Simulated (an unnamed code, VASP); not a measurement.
# Cross-check of SiC between VASP and the unnamed code, part 2 of 2

Aim: how closely do two programs agree when they are given the same cell, functional and k mesh? Of the first pair: The cell is taken from a series of runs on this material, whose earlier steps may have relaxed, scaled, displaced or heated it; both programs get it as it stands.

VASP 6.6.1 and the unnamed code.

So far: Set-up; the unnamed code: relaxation of cell and atoms, PBEsol; VASP: relaxation of cell and atoms, PBEsol; Side by side; the unnamed code: relaxation, PBEsol.

## 6. VASP: single point, PBEsol, pair 2

Level of this step: PBEsol; plane waves and PAW (Si, C) (VASP).

The same cell, functional, mesh and smearing now go to VASP, with its own data sets.

Input file INCAR:

```
SYSTEM = SiC
PREC = Accurate
ENCUT = 600
EDIFF = 1E-06
NELM = 120
ISMEAR = -1
SIGMA = 0.05
LREAL = .FALSE.
ALGO = Normal
GGA = PS
NBANDS = 10
LORBIT = 11
LWAVE = .FALSE.
LCHARG = .FALSE.
ISIF = 2
LASPH = .TRUE.
GGA_COMPAT = .FALSE.
```

Input file POSCAR:

```
SiC
1.0
    0.0000000000      2.0046152570      2.0046152570
    2.0046152570      0.0000000000      2.0046152570
    2.0046152570      2.0046152570      0.0000000000
Si C
1 1
Direct
    0.0000000000      0.0000000000      0.0000000000
    0.5000000000      0.5000000000      0.5000000000
```

Input file KPOINTS:

```
Automatic mesh
0
Gamma
18 18 18
0 0 0
```

Potentials, in the order of the species: Si and C (PBE family, release 64).

Launch:

```bash
$ mpirun -np 1 vasp_std
```

Numbers of over 12 decimals in the logs are rounded to 6 here.

The program printed:

```text
[banner, memory and clock lines left out]
running    1 mpi-ranks, on    1 nodes
[...]
[... a notice as in an earlier step ...]

 LDA part: xc-table for (Slater+PW92), standard interpolation
 POSCAR, INCAR and KPOINTS ok, starting setup
[...]
entering main loop
       N       E                     dE             d eps       ncg     rms          rms(c)
DAV:   1     0.316780725779E+01    0.31678E+01   -0.46402E+03  4152   0.786E+02
DAV:   2    -0.154324938582E+02   -0.18600E+02   -0.17546E+02  5046   0.115E+02
DAV:   3    -0.159912144705E+02   -0.55872E+00   -0.55754E+00  4898   0.160E+01
DAV:   4    -0.159926241523E+02   -0.14097E-02   -0.14095E-02  4760   0.895E-01
[...]
DAV:   9    -0.145988176774E+02    0.52599E-03   -0.13402E-03  4630   0.212E-01    0.130E-01
DAV:  10    -0.145988209610E+02   -0.32835E-05   -0.35645E-05  4770   0.491E-02    0.261E-02
DAV:  11    -0.145988210992E+02   -0.13822E-06   -0.23591E-06  4392   0.124E-02
   1 F= -.14598821E+02 E0= -.14597704E+02  d E =-.223323E-02
```

Parts of OUTCAR (step 6):

```text
  Total        0.5465102      0.5465102      0.5465102      0.0000000     -0.0000000      0.0000000
  in kB       54.3482723     54.3482723     54.3482723      0.0000000     -0.0000000      0.0000000
  external PRESSURE =      54.3482723 kB  Pullay stress =       0.0000000 kB

 POSITION                                       TOTAL-FORCE (eV/Angst)
 -----------------------------------------------------------------------------------
      0.00000      0.00000      0.00000         0.000000      0.000000      0.000000
      2.00462      2.00462      2.00462        -0.000000     -0.000000     -0.000000
 -----------------------------------------------------------------------------------
    total drift:                               -0.000000     -0.000000      0.000000

  FREE ENERGIE OF THE ION-ELECTRON SYSTEM (eV)
  ---------------------------------------------------
  free  energy   TOTEN  =       -14.5988210992 eV

  energy  without entropy=      -14.5965878665  energy(sigma->0) =      -14.59770448

[... 1 part as in an earlier step ...]

[... 2 further parts left out ...]
[key lines of the parts left out:]
E-fermi :  12.7851
```

The run ends at a pressure of 5.43 GPa.

## 7. Side by side

What differs besides the data sets and the points named for the pairs above, as far as they apply: the unnamed code's pressure holds a Pulay correction, VASP's none. Total energies have different zeros and are not compared.

The two programs side by side:

| quantity | unnamed code | VASP | difference |
| --- | --- | --- | --- |
| pressure (GPa) | 5.00 | 5.43 | -0.44 |

## 8. The unnamed code: relaxation, PBEsol

This run makes the geometry at which the two programs are then compared. The cell compared in this pair holds 16.68 Å³, against 16.11 Å³ for the pair before.

The structure compared here is the end of the unnamed-code relaxation.

Input file input.yaml:

```yaml
crystal:
  lattice:
    - [0.0, 2.0171575369, 2.0171575369]
    - [2.0171575369, 0.0, 2.0171575369]
    - [2.0171575369, 2.0171575369, 0.0]
  atoms:
    - { symbol: Si, position: [0.0, 0.0, 0.0] }
    - { symbol: C, position: [0.5, 0.5, 0.5] }
kpoints:
  mp_grid: { grid: [18, 18, 18] }
scf:
  occupations: { method: fermi_dirac, width: 0.05 }
hamiltonian:
  xc: pbesol
  pseudopotentials: { kind: paw, paw: { folder: soft_1 }, xc_functional: pbe }
basis:
  ecutwfc: 600
output:
  forces: true
  stress: true
relax:
  f_tol: 0.005
  max_steps: 70
  cell: { stress_tol: 0.02, p_target: -4 }
```

Launch:

```bash
$ dft run input.yaml --threads 4 --pin off --max-ram 10240MiB --backend cpu --events-out ev --progress --plain --runs-dir out
```

The program printed:

```text
[...]
Crystal: 2 atoms, lattice volume = 16.415 Å³
Basis set: ecut = 600 eV, 537 PW (Γ), exchange–correlation on 48×48×48 points (8 copies of the dense FFT grid, shifted against one another)
Bands: 8, of which v1, the nominal top of the filled ones, is band 4 counted from 1 (3 counted from 0)
Symmetry: 48 space group operations
[...]
k-points: 195 of 5832
[...]
-3.999268      -0.000000      -0.000000
       -0.000000      -3.999268       0.000000
       -0.000000       0.000000      -3.999268
  P = ⅓ Tr σ = -3.9993 GPa (-39.993 kbar)
--- Relaxed structure (4 steps of the walk, 4 accepted, 1 SCFs on fresh bases) ---
[...]
cell:  # Å, volume = 16.6807 Å³
    - [0, 2.027968, 2.027968]
    - [2.027968, 0, 2.027968]
    - [2.027968, 2.027968, 0]
  atoms:
    - { symbol: Si, position: [0, 0, 0] }
    - { symbol: C, position: [0.5, 0.5, 0.5] }
[key lines of the parts left out:]
SCF converged after 4 iterations
Free energy (F): -867.399022 eV
Fermi energy:    13.899944 eV
```

Run time: 3.1 s. Hardware: 4 threads of Arm Neoverse V1, shared host; peak memory 0.34 GiB.

## 9. VASP: single point, PBEsol, pair 3

The same cell, functional, mesh and smearing now go to VASP, with its own data sets.

INCAR is that of step 6.

Input file POSCAR:

```
SiC
1.0
    0.0000000000      2.0279680155      2.0279680155
    2.0279680155      0.0000000000      2.0279680155
    2.0279680155      2.0279680155      0.0000000000
Si C
1 1
Direct
    0.0000000000      0.0000000000      0.0000000000
    0.5000000000      0.5000000000      0.5000000000
```

KPOINTS is that of step 6.

Launch:

```bash
$ mpirun -np 1 vasp_std
```

The program printed:

```text
[... set-up lines as in an earlier step ...]
 entering main loop
       N       E                     dE             d eps       ncg     rms          rms(c)
DAV:   1     0.295045331456E+01    0.29505E+01   -0.46254E+03  4180   0.785E+02
DAV:   2    -0.154240090041E+02   -0.18374E+02   -0.17252E+02  5088   0.115E+02
DAV:   3    -0.159355696854E+02   -0.51156E+00   -0.50984E+00  4832   0.154E+01
DAV:   4    -0.159368634253E+02   -0.12937E-02   -0.12936E-02  4780   0.887E-01
[...]
DAV:   9    -0.146023756737E+02    0.42381E-03   -0.99063E-04  4626   0.188E-01    0.124E-01
DAV:  10    -0.146023822457E+02   -0.65720E-05   -0.28018E-05  4944   0.450E-02    0.205E-02
DAV:  11    -0.146023814939E+02    0.75173E-06   -0.50521E-06  4340   0.130E-02
   1 F= -.14602381E+02 E0= -.14601106E+02  d E =-.255002E-02
```

OUTCAR, selected parts (step 9):

```text
  Total       -0.3753206     -0.3753206     -0.3753206      0.0000000      0.0000000     -0.0000000
  in kB      -36.0495333    -36.0495333    -36.0495333      0.0000000      0.0000000     -0.0000000
  external PRESSURE =     -36.0495333 kB  Pullay stress =       0.0000000 kB

 POSITION                                       TOTAL-FORCE (eV/Angst)
 -----------------------------------------------------------------------------------
      0.00000      0.00000      0.00000        -0.000000     -0.000000     -0.000000
      2.02797      2.02797      2.02797         0.000000      0.000000      0.000000
 -----------------------------------------------------------------------------------
    total drift:                               -0.000000     -0.000000      0.000000

  FREE ENERGIE OF THE ION-ELECTRON SYSTEM (eV)
  ---------------------------------------------------
  free  energy   TOTEN  =       -14.6023814939 eV

  energy  without entropy=      -14.5998314780  energy(sigma->0) =      -14.60110649

[... 1 part as in an earlier step ...]

[... 2 further parts left out ...]
[key lines of the parts left out:]
E-fermi :  12.2088
```

The run ends at a pressure of -3.60 GPa.

## 10. Side by side

Both answers:

| quantity | unnamed code | VASP | difference |
| --- | --- | --- | --- |
| pressure (GPa) | -4.00 | -3.60 | -0.39 |

## 11. What came out

- difference in volume (relaxation of cell and atoms, PBEsol): -0.17 %
- difference in pressure (single point, PBEsol, pair 2): -0.44 GPa
- difference in pressure (single point, PBEsol, pair 3): -0.39 GPa

In words: The difference in pressure is -0.44 GPa (single point, PBEsol, pair 2), within the 1 GPa picked in this series as the mark of a large difference. 4 further pairs of this series are not shown here. How closely two codes agree says nothing of how well the functional describes the real material.

[Lines on the potential files, build, host, timing and source positions are cut from VASP's logs without a mark.]

[Logs are printed without paths, hosts, clocks, repeated set-up lines and the standing remarks that a program may print on its own settings, such as how far it seeks lower states.]

[Hosts, paths, dates, database ids (printed as entryN), source tags and the programs' standing remarks are cut or masked in the printed files.]

[VASP runs that did not converge can be left out without a line of their own.]
